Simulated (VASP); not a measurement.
Input for VASP

File POSCAR:
```
BiSb
1
    4.2431760000     0.0000000000     0.0000000000
   -2.1215880000     3.6746980000     0.0000000000
    0.0000000000     0.0000000000     4.1411290000
Bi Sb
1 2
Direct
  0.0000000000   0.0000000000   0.0000000000
  0.6666670000   0.3333330000   0.5000000000
  0.6866670000   0.3533330000   0.5200000000
```

INCAR:
```
SYSTEM = BiSb
PREC = Accurate
ENCUT = 400
EDIFF = 1E-6
NELM = 40
ALGO = Normal
LREAL = .FALSE.
LASPH = .TRUE.
ISMEAR = 1
SIGMA = 0.1
GGA = PE
LMAXMIX = 4
LWAVE = .FALSE.
LCHARG = .FALSE.
ISIF = 2
```

**KPOINTS**
```
Automatic mesh
0
Gamma
8 8 7
0 0 0
```

POTCAR, in this order: Bi_d Sb (PBE.64 set). Program: vasp_std.

The resulting files:

### standard output
```
 POSCAR found type information on POSCAR BiSb
 POSCAR found :  2 types and       3 ions
 Reading from existing POTCAR
 Reading from existing POTCAR
 LDA part: xc-table for (Slater+PW92), standard interpolation

 -----------------------------------------------------------------------------
|                                                                             |
|           W    W    AA    RRRRR   N    N  II  N    N   GGGG   !!!           |
|           W    W   A  A   R    R  NN   N  II  NN   N  G    G  !!!           |
|           W    W  A    A  R    R  N N  N  II  N N  N  G       !!!           |
|           W WW W  AAAAAA  RRRRR   N  N N  II  N  N N  G  GGG   !            |
|           WW  WW  A    A  R   R   N   NN  II  N   NN  G    G                |
|           W    W  A    A  R    R  N    N  II  N    N   GGGG   !!!           |
|                                                                             |
|     The distance between some ions is very small. Please check the          |
|     nearest-neighbor list in the OUTCAR file.                               |
|     I HOPE YOU KNOW WHAT YOU ARE DOING!                                     |
|                                                                             |
 -----------------------------------------------------------------------------

 POSCAR, INCAR and KPOINTS ok, starting setup
 WAVECAR not read
 entering main loop
       N       E                     dE             d eps       ncg     rms          rms(c)

 -----------------------------------------------------------------------------
|                                                                             |
|     EEEEEEE  RRRRRR   RRRRRR   OOOOOOO  RRRRRR      ###     ###     ###     |
|     E        R     R  R     R  O     O  R     R     ###     ###     ###     |
|     E        R     R  R     R  O     O  R     R     ###     ###     ###     |
|     EEEEE    RRRRRR   RRRRRR   O     O  RRRRRR       #       #       #      |
|     E        R   R    R   R    O     O  R   R                               |
|     E        R    R   R    R   O     O  R    R      ###     ###     ###     |
|     EEEEEEE  R     R  R     R  OOOOOOO  R     R     ###     ###     ###     |
|                                                                             |
|     EDDAV: Call to ZHEGV failed. Returncode = 10 2 16                       |
|                                                                             |
|       ---->  I REFUSE TO CONTINUE WITH THIS SICK JOB ... BYE!!! <----       |
|                                                                             |
 -----------------------------------------------------------------------------
```

From input and log, find the fault in this run and mend it.

The cause: one atom is typed twice, on or next to the same site. VASP stops with an error: EDDAV: Call to ZHEGV failed. Returncode = 10 2 16 ----> I REFUSE TO CONTINUE WITH THIS SICK JOB ... BYE!!! <---- To mend it, correct POSCAR.
POSCAR:
```
BiSb
1
    4.2431760000     0.0000000000     0.0000000000
   -2.1215880000     3.6746980000     0.0000000000
    0.0000000000     0.0000000000     4.1411290000
Bi Sb
1 1
Direct
  0.0000000000   0.0000000000   0.0000000000
  0.6666670000   0.3333330000   0.5000000000
```
The mended run (PBE GGA, plane waves, VASP's PBE PAW potentials (set 64)) converges, and its OSZICAR ends with
```
   1 F= -.77696789E+01 E0= -.77694871E+01  d E =-.575281E-03
```

The cell is a hypothetical BiSb in the WC structure. Its electron count is even (20), and it comes out as a metal in this run without spin–orbit coupling.
